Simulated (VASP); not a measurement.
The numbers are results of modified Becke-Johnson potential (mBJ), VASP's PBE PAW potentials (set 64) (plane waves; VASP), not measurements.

A VASP calculation is set up with these files.

### INCAR
```
SYSTEM = Ge
PREC = Accurate
ENCUT = 400
EDIFF = 1E-6
NELM = 200
ALGO = Normal
LREAL = .FALSE.
LASPH = .TRUE.
ISMEAR = 0
SIGMA = 0.05
METAGGA = MBJ
LMIXTAU = .TRUE.
LMAXMIX = 4
LWAVE = .FALSE.
LCHARG = .FALSE.
LORBIT = 11
ISIF = 0
```

File POSCAR:
```
Ge
1.0
  5.4394061244   0.0000000000   0.0000000000
  0.0000000000   3.9111885458   0.0000000000
  0.0000000000   0.0000000000   4.1078919536
Ge
4
Cartesian
  0.0238698933   0.0000000000   0.0000000000
  1.3359816378   0.0000000000   2.0539459768
  2.7435729555   1.9555942729   2.0539459768
  4.0556847000   1.9555942729   0.0000000000
```

### KPOINTS_OPT
```
k-points along high-symmetry lines
15
Line-mode
Reciprocal
  0.000000   0.000000   0.000000 ! GAMMA
  0.500000   0.500000   0.000000 ! S

  0.000000   0.000000   0.000000 ! GAMMA
  0.000000   0.000000   0.500000 ! Z

  0.000000   0.000000   0.000000 ! GAMMA
  0.500000   0.000000   0.000000 ! X

  0.000000   0.000000   0.000000 ! GAMMA
  0.000000   0.500000   0.000000 ! Y

  0.000000   0.000000   0.000000 ! GAMMA
  0.500000   0.000000   0.500000 ! U

  0.000000   0.000000   0.000000 ! GAMMA
  0.000000   0.500000   0.500000 ! T

  0.500000   0.500000   0.000000 ! S
  0.500000   0.500000   0.500000 ! R

  0.000000   0.000000   0.500000 ! Z
  0.500000   0.500000   0.500000 ! R
```

File KPOINTS:
```
Regular mesh
0
G
  4 6 6
0 0 0
```

POTCAR, in this order: Ge_d (PBE.64 set). Program: vasp_std. Read from the step before: WAVECAR.

The resulting files:

OUTCAR:
```
 ion  position               nearest neighbor table
   1  0.004  0.000  0.000-   4 2.41   4 2.41   2 2.44   2 2.44
   2  0.246  0.000  0.500-   3 2.41   3 2.41   1 2.44   1 2.44
   3  0.504  0.500  0.500-   2 2.41   2 2.41   4 2.44   4 2.44
   4  0.746  0.500  0.000-   1 2.41   1 2.41   3 2.44   3 2.44
  LATTYP: Found a simple orthorhombic cell.
 ALAT       =     3.9111885458
 B/A-ratio  =     1.0502924892
 C/A-ratio  =     1.3907297132
 Subroutine PRICEL returns following result:
  LATTYP: Found a body centered orthorhombic cell.
 ALAT       =     3.9111885458
 B/A-ratio  =     1.0502924892
 C/A-ratio  =     1.3907297132
 Subroutine GETGRP returns: Found  8 space group operations
The static configuration has the point symmetry C_2v.
 The point group associated with its full space group is D_2h.
The dynamic configuration has the point symmetry C_2v.
 Subroutine INISYM returns: Found  8 space group operations
 Subroutine IBZKPT returns following result:
 Found     48 irreducible k-points:

 Following reciprocal coordinates:
            Coordinates               Weight
  0.000000  0.000000  0.000000      1.000000
  0.250000  0.000000  0.000000      2.000000
  0.500000  0.000000  0.000000      1.000000
  0.000000  0.166667  0.000000      2.000000
  0.250000  0.166667  0.000000      4.000000
  0.500000  0.166667  0.000000      2.000000
  0.000000  0.333333  0.000000      2.000000
  0.250000  0.333333  0.000000      4.000000
  0.500000  0.333333  0.000000      2.000000
  0.000000  0.500000  0.000000      1.000000
  0.250000  0.500000  0.000000      2.000000
  0.500000  0.500000  0.000000      1.000000
  0.000000  0.000000  0.166667      2.000000
  0.250000  0.000000  0.166667      4.000000
  0.500000  0.000000  0.166667      2.000000
  0.000000  0.166667  0.166667      4.000000
...
```

File OSZICAR:
```
       N       E                     dE             d eps       ncg     rms          rms(c)
DAV:   1     0.436789782158E+03    0.43679E+03   -0.67497E+00  3976   0.305E+01    0.253E+00
DAV:   2     0.436684592230E+03   -0.10519E+00   -0.27489E+00  3238   0.108E+01    0.199E+00
DAV:   3     0.437604993091E+03    0.92040E+00   -0.18165E-01  3955   0.416E+00    0.119E+00
DAV:   4     0.438756751875E+03    0.11518E+01   -0.31466E-01  3380   0.371E+00    0.324E-01
DAV:   5     0.438841234475E+03    0.84483E-01   -0.16910E-01  3313   0.338E+00    0.227E-01
DAV:   6     0.439037200543E+03    0.19597E+00   -0.17788E-02  3215   0.719E-01    0.783E-02
DAV:   7     0.439121381138E+03    0.84181E-01   -0.53198E-03  3597   0.396E-01    0.455E-02
DAV:   8     0.439148002152E+03    0.26621E-01   -0.27874E-03  3356   0.259E-01    0.247E-02
DAV:   9     0.439150668807E+03    0.26667E-02   -0.29668E-04  4099   0.205E-01    0.132E-02
DAV:  10     0.439162362433E+03    0.11694E-01   -0.17347E-04  3234   0.569E-02    0.361E-03
DAV:  11     0.439161396601E+03   -0.96583E-03   -0.30434E-05  2586   0.289E-02    0.379E-03
DAV:  12     0.439162147835E+03    0.75123E-03   -0.35538E-06  2687   0.110E-02    0.258E-03
DAV:  13     0.439163234315E+03    0.10865E-02   -0.19931E-06  2471   0.950E-03    0.136E-03
DAV:  14     0.439162409919E+03   -0.82440E-03   -0.73881E-07  1964   0.472E-03    0.598E-04
DAV:  15     0.439162238659E+03   -0.17126E-03   -0.93585E-08  1662   0.237E-03    0.540E-04
DAV:  16     0.439161816648E+03   -0.42201E-03   -0.26505E-08  1647   0.125E-03    0.217E-04
DAV:  17     0.439161724417E+03   -0.92231E-04   -0.16891E-08  1626   0.124E-03    0.232E-04
DAV:  18     0.439161545686E+03   -0.17873E-03   -0.66399E-09  1617   0.643E-04    0.794E-05
DAV:  19     0.439161436258E+03   -0.10943E-03   -0.23385E-09  1616   0.539E-04    0.270E-05
DAV:  20     0.439161421071E+03   -0.15188E-04   -0.18894E-09  1617   0.324E-04    0.137E-05
DAV:  21     0.439161408003E+03   -0.13068E-04   -0.66788E-10  1612   0.201E-04    0.110E-05
DAV:  22     0.439161391291E+03   -0.16712E-04   -0.20673E-10  1608   0.114E-04    0.615E-06
DAV:  23     0.439161395709E+03    0.44182E-05   -0.13495E-10  1607   0.990E-05    0.952E-06
DAV:  24     0.439161386149E+03   -0.95599E-05   -0.44168E-11  1605   0.729E-05    0.296E-06
DAV:  25     0.439161387231E+03    0.10817E-05   -0.22605E-11  1605   0.367E-05    0.374E-06
DAV:  26     0.439161386184E+03   -0.10463E-05   -0.44796E-12  1605   0.248E-05    0.262E-06
DAV:  27     0.439161383576E+03   -0.26087E-05   -0.34656E-12  1604   0.122E-05    0.911E-07
DAV:  28     0.439161382701E+03   -0.87435E-06   -0.24709E-12  1602   0.876E-06
   1 F= 0.43916138E+03 E0= 0.43916138E+03  d E =-.916046E-06
       N       E                     dE             ncg
       N       E                     dE             ncg
       N       E                     dE             ncg
```

### OUTCAR
```
------------------------ aborting loop because EDIFF is reached ----------------------------------------
  volume of cell :       87.39
      direct lattice vectors                 reciprocal lattice vectors
     5.439406124  0.000000000  0.000000000     0.183843599  0.000000000  0.000000000
     0.000000000  3.911188546  0.000000000     0.000000000  0.255676756  0.000000000
     0.000000000  0.000000000  4.107891954     0.000000000  0.000000000  0.243433861
 POSITION                                       TOTAL-FORCE (eV/Angst)
 -----------------------------------------------------------------------------------
      0.02387      0.00000      0.00000        -0.633460      0.000000     -0.000000
      1.33598      0.00000      2.05395         0.633460      0.000000      0.000000
      2.74357      1.95559      2.05395        -0.633460     -0.000000     -0.000000
      4.05568      1.95559      0.00000         0.633460      0.000000      0.000000
 -----------------------------------------------------------------------------------
    total drift:                                0.000000      0.000000      0.000000
  FREE ENERGIE OF THE ION-ELECTRON SYSTEM (eV)
  ---------------------------------------------------
  free  energy   TOTEN  =       439.1613827015 eV

  energy  without entropy=      439.1613836175  energy(sigma->0) =      439.16138316

     CMBJ =    1.0000

     CMBJA=   -0.0120

     CMBJB=    1.0230

     CMBJE=    0.5000

    CMBJ =    1.2166

 total charge

# of ion       s       p       d       tot
------------------------------------------
    1        0.997   1.288  10.027  12.312
    2        0.997   1.288  10.027  12.312
    3        0.997   1.288  10.027  12.312
    4        0.997   1.288  10.027  12.312
--------------------------------------------------
tot          3.986   5.153  40.109  49.248
```
(Selected blocks of OUTCAR.)

**OUTCAR**
```
 val. band max:        5.6038416232   @ k =   0.0000   0.0000   0.0000

 cond. band min:       5.8568797103   @ k =   0.5000   0.5000   0.0000


 Fermi energy:         5.7271688691

 k-point     1 :       0.0000    0.0000    0.0000
  band No.  band energies     occupation
      1     -19.8136      2.00000
      2     -19.7887      2.00000
      3     -19.7841      2.00000
      4     -19.7817      2.00000
      5     -19.7461      2.00000
      6     -19.7015      2.00000
      7     -19.7008      2.00000
      8     -19.6986      2.00000
      9     -19.6915      2.00000
     10     -19.5766      2.00000
     11     -19.5760      2.00000
     12     -19.5607      2.00000
     13     -19.5296      2.00000
     14     -19.5264      2.00000
     15     -19.4917      2.00000
     16     -19.4904      2.00000
     17     -19.4725      2.00000
     18     -19.4670      2.00000
     19     -19.4580      2.00000
     20     -19.4440      2.00000
     21      -7.4930      2.00000
     22      -3.4060      2.00000
     23      -3.2185      2.00000
     24       1.7850      2.00000
     25       2.4073      2.00000
     26       5.0373      2.00000
     27       5.5554      2.00000
     28       5.6038      1.99951
     29       5.9359      0.00000
     30       6.3284      0.00000
     31       6.7567      0.00000
     32       8.1030      0.00000
     33       8.2530      0.00000

 k-point     2 :       0.2500    0.0000    0.0000
  band No.  band energies     occupation
      1     -19.8102      2.00000
      2     -19.7926      2.00000
      3     -19.7797      2.00000
      4     -19.7794      2.00000
      5     -19.7528      2.00000
      6     -19.7398      2.00000
      7     -19.6917      2.00000
      8     -19.6857      2.00000
      9     -19.6395      2.00000
     10     -19.6234      2.00000
     11     -19.5967      2.00000
     12     -19.5303      2.00000
     13     -19.5227      2.00000
     14     -19.5195      2.00000
     15     -19.4967      2.00000
...
```

mBJ is a potential without an energy functional, so only the levels count.

The compound is Ge in a strained diamond structure, as in a (110) film compressed in its plane. The compression isn't equal along the two in-plane axes: against cubic Ge, a is shortened more than b, while c is stretched. The four-atom cell is twice the primitive one, so its bands are folded.
